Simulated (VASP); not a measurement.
# Mo2SeS3 (P3m1) in VASP: a series of runs

The runs below take Mo2SeS3 through single point, with r2SCAN+rVV10.

Everything below comes from runs of VASP 6.6.1. Logs are shortened: lines on timing, memory, paths and dates and some standing lists are left out, and cuts for length are marked.

### Step 1. The cell of the first run

It takes space group P3m1 (No. 156, trigonal). Conventional cell: a = 3.205 Å, b = 3.205 Å, c = 12.596 Å, α = 90.00°, β = 90.00°, γ = 120.00°. Within 3.3 Å of Mo (site symmetry 3m) lie 6 S at 2.41 Å and 6 Mo at 3.20 Å. Mo (site symmetry 3m) has 3 S at 2.40 Å and 3 Se at 2.52 Å and 6 Mo at 3.20 Å within 3.3 Å. Se (site symmetry 3m) has 3 Mo at 2.52 Å and 6 Se at 3.20 Å and 1 S at 3.24 Å within 3.3 Å. S (site symmetry 3m) has 3 Mo at 2.41 Å and 7 S at 3.09 to 3.20 Å within 3.3 Å. Within 3.3 Å of S (site symmetry 3m) lie 3 Mo at 2.40 Å and 6 S at 3.20 Å and 1 Se at 3.24 Å. S (site symmetry 3m) has 3 Mo at 2.41 Å and 7 S at 3.09 to 3.20 Å within 3.3 Å.

### Step 2. Single point, r2SCAN+rVV10

Contents of POSCAR:

```
Mo2SeS3
1.0
    3.2048452277      0.0000000000      0.0000000000
   -1.6024226138      2.7754773823      0.0000000000
    0.0000000000      0.0000000000     12.5961085894
Mo Se S
2 1 3
Direct
    0.6666666667      0.3333333333      0.2472678289
    0.3333333333      0.6666666667      0.7573013248
    0.6666666667      0.3333333333      0.6220452263
    0.3333333333      0.6666666667      0.3699331220
    0.6666666667      0.3333333333      0.8789703675
    0.3333333333      0.6666666667      0.1244821306
```

Contents of INCAR.step1:

```
  PREC = Accurate
  ENCUT = 520
  ISMEAR = 0
  SIGMA = 0.02
  LREAL = F
  LASPH = T
  NELM = 100
  NBANDS = 35
  GGA = PE
  ALGO = Normal
  EDIFF = 1E-4
  LWAVE = T
  LCHARG = F
```

Contents of INCAR.step2:

```
  PREC = Accurate
  ENCUT = 520
  EDIFF = 1E-6
  ISMEAR = 0
  SIGMA = 0.02
  LREAL = F
  LASPH = T
  NELM = 100
  ALGO = Normal
  ISIF = 2
  LWAVE = F
  LCHARG = F
  METAGGA = R2SCAN
  LMIXTAU = T
  LUSE_VDW = T
  IVDW_NL = 2
  BPARAM = 11.95
  CPARAM = 0.0093
  NBANDS = 35
  ISTART = 1
```

Contents of KPOINTS:

```
Automatic mesh
0
Gamma
  12 12 2
```

Potentials or basis: VASP PAW PBE potentials, release 64 (Mo_sv, Se, S).

Command:

```bash
cat potpaw_PBE.64/Mo_sv/POTCAR potpaw_PBE.64/Se/POTCAR potpaw_PBE.64/S/POTCAR > POTCAR
cp INCAR.step1 INCAR
mpirun -np 1 vasp_std > vasp.out
cp INCAR.step2 INCAR
mpirun -np 1 vasp_std > vasp.out
```

OUTCAR:

```text
PREC = Accurate
   ENCUT = 520
   EDIFF = 1E-6
   ISMEAR = 0
   LREAL = F
   LASPH = T
   NELM = 100
   ISIF = 2
   METAGGA = R2SCAN
   IVDW_NL = 2
   BPARAM = 11.95
   ISTART = 1

 ion  position               nearest neighbor table
   1  0.667  0.333  0.247-   4 2.41   4 2.41   4 2.41   6 2.41   6 2.41   6 2.41
   2  0.333  0.667  0.757-   5 2.40   5 2.40   5 2.40   3 2.52   3 2.52   3 2.52
   3  0.667  0.333  0.622-   2 2.52   2 2.52   2 2.52
   4  0.333  0.667  0.370-   1 2.41   1 2.41   1 2.41
   5  0.667  0.333  0.879-   2 2.40   2 2.40   2 2.40
   6  0.333  0.667  0.124-   1 2.41   1 2.41   1 2.41

  LATTYP: Found a hexagonal cell.
 ALAT       =     3.2048452277
 C/A-ratio  =     3.9303328849

  Lattice vectors:

 A1 = (   3.2048452277,   0.0000000000,   0.0000000000)
 A2 = (  -1.6024226138,   2.7754773823,   0.0000000000)
 A3 = (   0.0000000000,   0.0000000000,  12.5961085894)

Analysis of symmetry for initial positions (statically):
=====================================================================
 Subroutine PRICEL returns:
 Original cell was already a primitive cell.

 Routine SETGRP: Setting up the symmetry group for a
 hexagonal supercell.

 Subroutine GETGRP returns: Found  6 space group operations
 (whereof  6 operations were pure point group operations)
 out of a pool of 24 trial point group operations.

The static configuration has the point symmetry C_3v.

Analysis of symmetry for dynamics (positions and initial velocities):
=====================================================================
 Subroutine PRICEL returns:
 Original cell was already a primitive cell.

 Routine SETGRP: Setting up the symmetry group for a
 hexagonal supercell.

 Subroutine GETGRP returns: Found  6 space group operations
 (whereof  6 operations were pure point group operations)
 out of a pool of 24 trial point group operations.

The dynamic configuration has the point symmetry C_3v.

 Subroutine INISYM returns: Found  6 space group operations
 (whereof  6 operations are pure point group operations),
 and found     1 'primitive' translations

----------------------------------------------------------------------------------------

                                     Primitive cell

  volume of cell :     112.0421

  direct lattice vectors                    reciprocal lattice vectors
     3.204845228  0.000000000  0.000000000     0.312027549  0.180149189  0.000000000
    -1.602422614  2.775477382  0.000000000     0.000000000  0.360298378  0.000000000
     0.000000000  0.000000000 12.596108589     0.000000000  0.000000000  0.079389598

  length of vectors
     3.204845228  3.204845228 12.596108589     0.360298378  0.360298378  0.079389598

  position of ions in fractional coordinates (direct lattice)
     0.666666667  0.333333333  0.247267829
     0.333333333  0.666666667  0.757301325
     0.666666667  0.333333333  0.622045226
     0.333333333  0.666666667  0.369933122
     0.666666667  0.333333333  0.878970368
     0.333333333  0.666666667  0.124482131

  ion indices of the primitive-cell ions
   primitive index   ion index
                 1           1
                 2           2
                 3           3
                 4           4
                 5           5
                 6           6

----------------------------------------------------------------------------------------

 KPOINTS: Automatic mesh

Automatic generation of k-mesh.
 Grid dimensions read from file:
 generate k-points for:   12   12    2

 Generating k-lattice:

  Cartesian coordinates                     Fractional coordinates (reciprocal lattice)
     0.026002296  0.015012432  0.000000000     0.083333333  0.000000000  0.000000000
     0.000000000  0.030024865  0.000000000     0.000000000  0.083333333  0.000000000
     0.000000000  0.000000000  0.039694799     0.000000000  0.000000000  0.500000000

  Length of vectors
     0.030024865  0.030024865  0.039694799

  Shift w.r.t. Gamma in fractional coordinates (k-lattice)
     0.000000000  0.000000000  0.000000000

 Subroutine IBZKPT returns following result:
 ===========================================

 Found     38 irreducible k-points:

 Following reciprocal coordinates:
            Coordinates               Weight
  0.000000  0.000000  0.000000      1.000000
  0.083333  0.000000  0.000000      6.000000
  0.166667  0.000000  0.000000      6.000000
  0.250000  0.000000  0.000000      6.000000
  0.333333  0.000000  0.000000      6.000000
  0.416667  0.000000  0.000000      6.000000
[... 16 lines left out ...]
  0.250000  0.000000  0.500000      6.000000
  0.333333  0.000000  0.500000      6.000000
 [... further k-points ...]
   k-points           NKPTS =     38   k-points in BZ     NKDIM =     38   number of bands    NBANDS=     35
   number of dos      NEDOS =    301   number of ions     NIONS =      6
   total plane-waves  NPLWV =  55296
   dimension x,y,z NGX =    24 NGY =   24 NGZ =   96
   dimension x,y,z NGXF=    48 NGYF=   48 NGZF=  192
   ions per type =               2   1   3
   NGX,Y,Z   is equivalent  to a cutoff of  12.45, 12.45, 12.67 a.u.
   NGXF,Y,Z  is equivalent  to a cutoff of  24.90, 24.90, 25.34 a.u.
 SYSTEM =  unknown system
   PREC   = accura    normal or accurate (medium, high low for compatibility)
   ISTART =      1    job   : 0-new  1-cont  2-samecut
   ICHARG =      0    charge: 1-file 2-atom 10-const
   ISPIN  =      1    spin polarized calculation?
   LNONCOLLINEAR =      F non collinear calculations
   LSORBIT =      F    spin-orbit coupling
   LASPH  =      T    aspherical Exc in radial PAW
   ENCUT  =  520.0 eV  38.22 Ry    6.18 a.u.   5.96  5.96 23.42*2*pi/ulx,y,z
   NELM   =    100;   NELMIN=  2; NELMDL=  0     # of ELM steps
   EDIFF  = 0.1E-05   stopping-criterion for ELM
   LREAL  =      F    real-space projection
   EDIFFG = 0.1E-04   stopping-criterion for IOM
   NSW    =      0    number of steps for IOM
   IBRION =     -1    ionic relax: 0-MD 1-quasi-New 2-CG
   NFREE  =      0    steps in history (QN), initial steepest desc. (CG)
   ISIF   =      2    stress and relaxation
   ISYM   =      2    0-nonsym 1-usesym 2-fastsym
   POTIM  = 0.5000    time-step for ionic-motion
   TEBEG  =    0.0;   TEEND  =   0.0 temperature during run
   PSTRESS=    0.0 pullay stress
   NELECT =      52.0000    total number of electrons
   NUPDOWN=      -1.0000    fix difference up-down
   EMIN   =  10.00;   EMAX   =-10.00  energy-range for DOS
   EFERMI =   0.00;   METHOD = LEGACY
   ISMEAR =     0;   SIGMA  =   0.02  broadening in eV -4-tet -1-fermi 0-gaus
   EFERMI_NEDOS =   21; number of points for ismear=-14 and -15
   IALGO  =     38    algorithm
   IMIX   =      4    mixing-type and parameters
     AMIX     =   0.40;   BMIX     =  1.00
     AMIX_MAG =   1.60;   BMIX_MAG =  1.00
  volume/ion in A,a.u.               =      18.67       126.02
  Fermi-wavevector in a.u.,A,eV,Ry     =   1.267503  2.395233 21.858618  1.606563
  Thomas-Fermi vector in A             =   2.400647
   LORBIT       =      0    0 simple, 1 ext, 2 COOP (PROOUT), +10 PAW based schemes
   METAGGA = R2SCAN    functional components
   LHFCALC =     F    Hartree Fock is set to
   AEXX    =    0.0000 exact exchange contribution
   IVDW_NL    =     2    kernel type
   BPARAM     =11.9500
   IVDW    =     0    specifies the selected vdW correction
   LEPSILON=     F    determine dielectric tensor
   LRPA    =     F    only Hartree local field effects (RPA)
 non-spin polarized calculation
 Gauss-broadening in eV      SIGMA  =   0.02
  energy-cutoff  :      520.00
  volume of cell :      112.04
 maximum number of plane-waves:      3044
 NGX is ok and might be reduce to    24
   NGX = 11   NGY = 11   NGZ = 47

 number of electron      52.0000001 magnetization

 Free energy of the ion-electron system (eV)
  ---------------------------------------------------
  ext. energy  EPLUGINS =         0.00000000
  ---------------------------------------------------
  free energy    TOTEN  =       -94.99716692 eV

  energy without entropy =      -94.99716692  energy(sigma->0) =      -94.99716692

 E-fermi :   7.0850     XC(G=0): -11.4089

 val. band max:        6.9571001923   @ k =   0.0000   0.0000   0.0000
 cond. band min:       7.7849650421   @ k =   0.3333   0.3333   0.0000
 fundamental gap:      0.8278648498
 Fermi energy:         7.0850346412

 k-point     1 :       0.0000    0.0000    0.0000
  band No.  band energies     occupation
      1     -56.6855      2.00000
      2     -56.2762      2.00000
      3     -30.0855      2.00000
      4     -29.9017      2.00000
      5     -29.9017      2.00000
      6     -29.7256      2.00000
[... 27 lines left out ...]
     34       9.8730      0.00000
     35      12.7229      0.00000

 k-point     2 :       0.0833    0.0000    0.0000
  band No.  band energies     occupation
      1     -56.6830      2.00000
      2     -56.2736      2.00000
      3     -30.0804      2.00000
      4     -29.9274      2.00000
      5     -29.9075      2.00000
      6     -29.7203      2.00000
[... 27 lines left out ...]
     34       9.8208      0.00000
     35      13.2097      0.00000

 k-point     3 :       0.1667    0.0000    0.0000
  band No.  band energies     occupation
      1     -56.6760      2.00000
      2     -56.2666      2.00000
      3     -30.0663      2.00000
      4     -29.9973      2.00000
      5     -29.9234      2.00000
      6     -29.7058      2.00000
[... 27 lines left out ...]
     34      10.1303      0.00000
     35      14.2540      0.00000
[... 723 lines left out ...]
 k-point    23 :       0.2500    0.0000    0.5000
  band No.  band energies     occupation
      1     -56.6665      2.00000
      2     -56.2570      2.00000
      3     -30.0915      2.00000
      4     -30.0470      2.00000
      5     -29.9451      2.00000
      6     -29.6861      2.00000
[... 27 lines left out ...]
     34      10.5031      0.00000
     35      14.7499      0.00000

 k-point    24 :       0.3333    0.0000    0.5000
  band No.  band energies     occupation
      1     -56.6570      2.00000
      2     -56.2475      2.00000
      3     -30.1844      2.00000
      4     -30.0276      2.00000
      5     -29.9666      2.00000
      6     -29.7687      2.00000
[... 27 lines left out ...]
     34      10.7640      0.00000
     35      13.9570      0.00000

 [... further k-points ...]

------------------------ aborting loop because EDIFF is reached ----------------------------------------

  FORCE on cell =-STRESS in cart. coord.  units (eV):
  Direction    XX          YY          ZZ          XY          YZ          ZX
  --------------------------------------------------------------------------------------
  -------------------------------------------------------------------------------------
  Total        0.2101695      0.2101695      0.1758647      0.0000000     -0.0000000     -0.0000000
  in kB        3.0053780      3.0053780      2.5148275      0.0000000     -0.0000000     -0.0000000
  external PRESSURE =       2.8418612 kB  Pullay stress =       0.0000000 kB

 VOLUME and BASIS-vectors are now :
 -----------------------------------------------------------------------------
  energy-cutoff  :      520.00
  volume of cell :      112.04
      direct lattice vectors                 reciprocal lattice vectors
     3.204845228  0.000000000  0.000000000     0.312027549  0.180149189  0.000000000
    -1.602422614  2.775477382  0.000000000     0.000000000  0.360298378  0.000000000
     0.000000000  0.000000000 12.596108589     0.000000000  0.000000000  0.079389598

 POSITION                                       TOTAL-FORCE (eV/Angst)
 -----------------------------------------------------------------------------------
      1.60242      0.92516      3.11461         0.000000      0.000000     -0.002695
     -0.00000      1.85032      9.53905        -0.000000     -0.000000      0.044594
      1.60242      0.92516      7.83535        -0.000000      0.000000     -0.060999
     -0.00000      1.85032      4.65972        -0.000000      0.000000      0.014143
      1.60242      0.92516     11.07161         0.000000     -0.000000      0.019197
     -0.00000      1.85032      1.56799        -0.000000     -0.000000     -0.014240
 -----------------------------------------------------------------------------------
    total drift:                               -0.000000     -0.000000      0.000141

  FREE ENERGIE OF THE ION-ELECTRON SYSTEM (eV)
  ---------------------------------------------------
  free  energy   TOTEN  =       -94.9971669214 eV

  energy  without entropy=      -94.9971669214  energy(sigma->0) =      -94.99716692
```

It took 5.2 min on 1 thread of Intel Xeon 6975P-C (Granite Rapids), shared host; peak memory 0.52 GiB.

Results:

```
Free energy            : -94.9972 eV
Pressure               : 0.3 GPa
Largest force          : 0.061 eV/Å
Band gap on the k mesh : 0.83 eV (least direct gap 1.34 eV)
```

Forces on the atoms (eV/Å):
```
Mo   0.000  0.000 -0.003
Mo   0.000  0.000  0.045
Se   0.000  0.000 -0.061
S    0.000  0.000  0.014
S    0.000  0.000  0.019
S    0.000  0.000 -0.014
```

Levels at points of the mesh, in eV from the valence-band top:
```csv
k point,band 24,band 25,band 26,band 27,band 28,band 29
"(0.00, 0.00, 0.00)",-1.45,-1.02,0.00,2.05,2.05,2.31
"(0.50, 0.00, 0.00)",-1.50,-1.28,-1.22,1.47,1.85,1.95
"(0.00, 0.00, 0.50)",-1.75,-0.43,-0.15,2.05,2.05,2.32
"(0.50, 0.00, 0.50)",-1.48,-1.30,-1.22,1.47,1.84,2.01
```

Caveat: the PAW data sets were made with another functional, which shifts forces and pressure a little. A k mesh can miss the band edges.

### Step 3. Single point, r2SCAN+rVV10

Contents of POSCAR:

```
Mo2SeS3
1.0
    3.2049852692      0.0000000000      0.0000000000
   -1.6024926346      2.7755986619      0.0000000000
    0.0000000000      0.0000000000     12.6036241498
Mo Se S
2 1 3
Direct
    0.6666666667      0.3333333333      0.2476122984
    0.3333333333      0.6666666667      0.7569530663
    0.6666666667      0.3333333333      0.6217899971
    0.3333333333      0.6666666667      0.3701945379
    0.6666666667      0.3333333333      0.8785502467
    0.3333333333      0.6666666667      0.1248998536
```

Contents of INCAR.step1:

```
SYSTEM = Mo2SeS3
  ALGO = Normal
  EDIFF = 1E-4
  ENCUT = 520
  GGA = PE
  ISMEAR = 0
  LASPH = .True.
  LCHARG = .False.
  LREAL = .False.
  LWAVE = .True.
  NBANDS = 35
  NELM = 100
  PREC = Accurate
  SIGMA = 0.1
```

Contents of INCAR.step2:

```
SYSTEM = Mo2SeS3
  ALGO = Normal
  BPARAM = 11.95
  CPARAM = 0.0093
  EDIFF = 1E-6
  ENCUT = 520
  ISIF = 2
  ISMEAR = 0
  ISTART = 1
  IVDW_NL = 2
  LASPH = .True.
  LCHARG = .False.
  LMIXTAU = .True.
  LREAL = .False.
  LUSE_VDW = .True.
  LWAVE = .False.
  METAGGA = R2SCAN
  NBANDS = 35
  NELM = 100
  PREC = Accurate
  SIGMA = 0.1
```

Contents of KPOINTS:

```
k-points
0
Gamma
  9 9 2
  0 0 0
```

Potentials or basis: VASP PAW PBE potentials, release 64 (Mo_sv, Se, S).

Command:

```bash
cat potpaw_PBE.64/Mo_sv/POTCAR potpaw_PBE.64/Se/POTCAR potpaw_PBE.64/S/POTCAR > POTCAR
cp INCAR.step1 INCAR
mpirun -np 1 vasp_std > vasp.out
cp INCAR.step2 INCAR
mpirun -np 1 vasp_std > vasp.out
```

Run time: 4 min. Hardware: 1 thread of Intel Xeon 6975P-C (Granite Rapids), shared host; peak memory 0.48 GiB.

Results (log left out):

```
Free energy            : -94.9970 eV
Pressure               : 0.3 GPa
Largest force          : 0.061 eV/Å
Band gap on the k mesh : 0.83 eV (least direct gap 1.34 eV)
```

Forces on the atoms (eV/Å):
```
Mo   0.000  0.000 -0.006
Mo   0.000  0.000  0.048
Se   0.000  0.000 -0.061
S    0.000  0.000  0.014
S    0.000  0.000  0.023
S    0.000  0.000 -0.018
```

Levels at points of the mesh, in eV from the valence-band top:
```csv
k point,band 22,band 23,band 24,band 25,band 26,band 27,band 28,band 29,band 30,band 31
"(0.00, 0.00, 0.00)",-1.74,-1.74,-1.45,-1.02,0.00,2.05,2.05,2.32,2.32,2.56
"(0.00, 0.00, 0.50)",-2.51,-1.74,-1.74,-0.42,-0.15,2.05,2.05,2.32,2.32,2.56
```

Caveat: the PAW data sets were made with another functional, which shifts forces and pressure a little. A k mesh can miss the band edges.
